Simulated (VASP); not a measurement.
All values below come from PBE GGA, VASP's PBE PAW potentials (set 64) (plane waves; VASP 6.6.1).

VASP ran on this input.

**KPOINTS**
```
k-points along high-symmetry lines
10
Line-mode
Reciprocal
  0.000000   0.000000   0.000000 ! GAMMA
  0.500000   0.000000   0.000000 ! M

  0.500000   0.000000   0.000000 ! M
  0.333333   0.333333   0.000000 ! K

  0.333333   0.333333   0.000000 ! K
  0.000000   0.000000   0.000000 ! GAMMA

  0.000000   0.000000   0.000000 ! GAMMA
  0.000000   0.000000   0.500000 ! A

  0.000000   0.000000   0.500000 ! A
  0.500000   0.000000   0.500000 ! L

  0.500000   0.000000   0.500000 ! L
  0.333333   0.333333   0.500000 ! H

  0.333333   0.333333   0.500000 ! H
  0.000000   0.000000   0.500000 ! A

  0.500000   0.000000   0.500000 ! L
  0.500000   0.000000   0.000000 ! M

  0.333333   0.333333   0.500000 ! H
  0.333333   0.333333   0.000000 ! K
```

File POSCAR:
```
GaSe
1
    3.8186689921     0.0000000292     0.0000000000
   -1.9093339458     3.3070642918    -0.0000000000
    0.0000000000    -0.0000000000    17.5388064893
Ga Se
4 4
Direct
  0.3333330000   0.6666670000   0.1796354483
  0.6666670000   0.3333330000   0.6796354483
  0.6666670000   0.3333330000   0.8203645517
  0.3333330000   0.6666670000   0.3203645517
  0.3333330000   0.6666670000   0.6129516630
  0.6666670000   0.3333330000   0.1129516630
  0.6666670000   0.3333330000   0.3870483370
  0.3333330000   0.6666670000   0.8870483370
```

### INCAR
```
EDIFF=1E-6
ALGO=Normal   # blocked Davidson
LASPH=.TRUE.   # aspherical one-centre terms
SIGMA=0.05   # width (eV)
GGA=PE   # PBE
ENCUT=400
NELM=100   # most electronic steps
ISMEAR=0   # Gaussian
PREC=Accurate
LCHARG=.FALSE.
SYSTEM=GaSe
LMAXMIX=4   # l cut-off of mixed one-centre charges
LWAVE=.FALSE.
LREAL=.FALSE.
ICHARG=11   # fixed density
```

POTCAR, in this order: Ga_d Se (PBE.64 set). Program: vasp_std. Read from the step before: CHGCAR.

The run wrote:

File OSZICAR:
```
       N       E                     dE             d eps       ncg     rms          rms(c)
DAV:   1     0.657648717648E+03    0.65765E+03   -0.30530E+04  8545   0.194E+03
DAV:   2     0.791773311446E+02   -0.57847E+03   -0.56370E+03  8953   0.526E+02
DAV:   3    -0.211186117299E+02   -0.10030E+03   -0.96351E+02  9792   0.161E+02
DAV:   4    -0.278323619562E+02   -0.67138E+01   -0.66368E+01  9749   0.431E+01
DAV:   5    -0.280717013105E+02   -0.23934E+00   -0.23874E+00 10213   0.753E+00
DAV:   6    -0.280795635777E+02   -0.78623E-02   -0.78605E-02 11463   0.140E+00
DAV:   7    -0.280797278916E+02   -0.16431E-03   -0.16430E-03 11866   0.178E-01
DAV:   8    -0.280797307371E+02   -0.28454E-05   -0.28454E-05 10427   0.232E-02
DAV:   9    -0.280797308090E+02   -0.71901E-07   -0.71890E-07  6920   0.392E-03
   1 F= -.28079731E+02 E0= -.28079731E+02  d E =-.176093E-13
```

**OUTCAR**
```
 val. band max:        2.0624253534   @ k =   0.0556   0.0000   0.0000

 cond. band min:       3.2121623984   @ k =   0.0000   0.0000   0.0000



 k-point     1 :       0.0000    0.0000    0.0000
  band No.  band energies     occupation
      1     -12.6949      2.00000
      2     -12.6948      2.00000
      3     -12.5826      2.00000
      4     -12.5826      2.00000
      5     -12.5825      2.00000
      6     -12.5825      2.00000
      7     -12.5286      2.00000
      8     -12.5286      2.00000
      9     -12.5286      2.00000
     10     -12.5286      2.00000
     11     -12.5265      2.00000
     12     -12.5265      2.00000
     13     -12.5265      2.00000
     14     -12.5265      2.00000
     15     -12.3827      2.00000
     16     -12.3827      2.00000
     17     -12.3826      2.00000
     18     -12.3826      2.00000
     19     -12.3678      2.00000
     20     -12.3664      2.00000
     21     -11.5288      2.00000
     22     -11.4831      2.00000
     23     -11.3337      2.00000
     24     -11.2839      2.00000
     25      -4.3550      2.00000
     26      -4.2249      2.00000
     27      -1.8482      2.00000
     28      -1.4146      2.00000
     29       1.0221      2.00000
     30       1.0222      2.00000
     31       1.0493      2.00000
     32       1.0493      2.00000
     33       1.1447      2.00000
     34       1.1448      2.00000
     35       1.1735      2.00000
     36       1.1735      2.00000
     37       1.1890      2.00000
     38       2.0562      2.00000
     39       3.2122      0.00000
     40       3.8123      0.00000
     41       4.4642      0.00000
     42       4.4854      0.00000
     43       6.3200      0.00000
     44       6.3284      0.00000
     45       6.3425      0.00000

 k-point     2 :       0.0556    0.0000    0.0000
  band No.  band energies     occupation
      1     -12.6949      2.00000
      2     -12.6949      2.00000
      3     -12.5898      2.00000
      4     -12.5896      2.00000
...
```

The density is held fixed in this step, so its total energy and stress have no physical meaning. Without a dispersion term in the relaxation, distances and binding between the weakly bound layers, chains or molecules are unreliable, and so is what depends on them.

The structure was generated: GaSe was put into the beta-GaS type (P6_3/mmc), a phase also known from measurement. It was relaxed first, which changed the volume by +23 %.
